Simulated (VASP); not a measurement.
The system is CrTe2.

```
CELL_PARAMETERS angstrom
7.62000 0.00000 0.00000
-1.90500 3.29956 0.00000
0.00000 0.00000 6.13000
ATOMIC_POSITIONS crystal
Cr 0.00000 0.00000 0.00000
Cr 0.50000 0.00000 0.00000
Te 0.16667 0.66667 0.25300
Te 0.66667 0.66667 0.25300
Te 0.33333 0.33333 0.74700
Te 0.83333 0.33333 0.74700
```

The cell was built by a generator and isn't the measured one.

Base run:

| Quantity | Value |
| --- | --- |
| Program | VASP 6.6.1 |
| Functional | LDA |
| Potentials or basis | VASP PAW LDA potentials, release 64 (Cr_pv, Te) |
| Cutoff | 520 eV |
| k mesh | 6 × 12 × 8 |
| Occupations | fermi-dirac, width 0.05 eV |
| Spin | collinear spin, ferromagnetic start |
| Starting moments | [3.0, 3.0, 0.0, 0.0, 0.0, 0.0] μB |

Its results: band gap on the k mesh none (metal or under the smearing width); pressure -5.2 GPa; net moment 4.74 μB per cell; site moments Cr +2.58; Te -0.14 μB; largest force 0.399 eV/Å.

Question: The run is repeated on the same cell with these changes: spin from collinear spin, ferromagnetic start to collinear spin, antiferromagnetic start; moments at the start from [3.0, 3.0, 0.0, 0.0, 0.0, 0.0] to [3.0, -3.0, 0.0, 0.0, 0.0, 0.0]. What comes out?

Answer: Band gap on the k mesh none (metal or under the smearing width); pressure -5.2 GPa; net moment 0.00 μB per cell; site moments Cr +2.50, -2.50; Te -0.02, +0.02 μB; largest force 0.284 eV/Å.

Timing: of two timed runs behind this (LDA single point; inputs of 6 atoms), the shorter took 24 min of wall time and the longer 25 min, on one MPI rank of Intel Xeon Platinum 8259CL (Skylake/Cascade Lake). Launch command: `mpirun -np 1 vasp_std > vasp.out`. The hosts were shared, so the times are rough.
